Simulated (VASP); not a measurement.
A run of VASP 6.6.1:

INCAR

```
PREC     = Accurate       # precision mode
ENCUT    = 520            # plane-wave cutoff, eV
EDIFF    = 1E-6           # SCF threshold, eV
ISMEAR   = 0              # smearing method
SIGMA    = 0.1            # smearing width, eV
LREAL    = F              # projectors in reciprocal space
LASPH    = T              # aspherical terms in the spheres
NELM     = 80             # most SCF steps
ALGO     = Normal         # electronic algorithm
ISIF     = 2              # what is computed and relaxed
LWAVE    = F              # write WAVECAR
LCHARG   = F              # write CHGCAR
GGA      = PE             # functional
NBANDS   = 18             # bands
```

KPOINTS

```
Automatic mesh
0
Gamma
  6 6 6
```

File POSCAR:

```
ReC3
1.0
    0.0000000000      2.9572130000      2.9572130000
    2.9572130000      0.0000000000      2.9572130000
    2.9572130000      2.9572130000      0.0000000000
Re C
1 3
Direct
    0.0000000000      0.0000000000      0.0000000000
    0.2500000000      0.2500000000      0.2500000000
    0.7500000000      0.7500000000      0.7500000000
    0.5000000000      0.5000000000      0.5000000000
```

Potentials or basis: VASP PAW PBE potentials, release 64 (Re, C).

The run is started by

```console
$ cat potpaw_PBE.64/Re/POTCAR potpaw_PBE.64/C/POTCAR > POTCAR
$ mpirun -np 1 vasp_std > vasp.out
```

Hardware: 1 thread of Intel(R) Xeon(R) Platinum 8488C (Sapphire Rapids), with other jobs on the host.

Q: How long does it take, and how much memory?

A: It took 17 s on 1 thread of Intel(R) Xeon(R) Platinum 8488C (Sapphire Rapids), with other jobs on the host, peak memory 0.17 GiB. Counts: scf iterations 15, k points 16.
